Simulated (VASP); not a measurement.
```
Na2CN2
1.0
    2.50096    -2.47625     0.00313
    2.50096     2.47625     0.00313
   -1.86151     0.00000     5.20493
Na C N
2 1 2
Cartesian
  0.33850   0.00000   3.59524
  2.80190   0.00000   1.61596
  0.00000   0.00000   0.00000
  0.35951   0.00000   1.18896
  2.78089   0.00000   4.02225
```

These are PBEsol GGA, VASP's PBE PAW potentials (set 64) (plane waves; VASP) values and carry that method's errors. Numerical set-up: 520 eV cut-off, 8×8×6 Γ-centred mesh, Gaussian smearing of 0.010 eV, potentials Na_pv C N.

**Question.** Predict the energy per atom (σ→0), band gap (on the k-mesh) with the smallest direct gap where there is one.

**Answer.** 
band gap (on the k-mesh): 3.04 eV
smallest direct gap (on the k-mesh): 3.22 eV
energy per atom (σ→0): -6.400 eV/atom

The absolute energy has meaning only against runs of the same code, potentials and settings.

The structure comes from a computed database's Na2CN2 entry (C2/m); how it stands against other phases isn't given here. It was relaxed first.
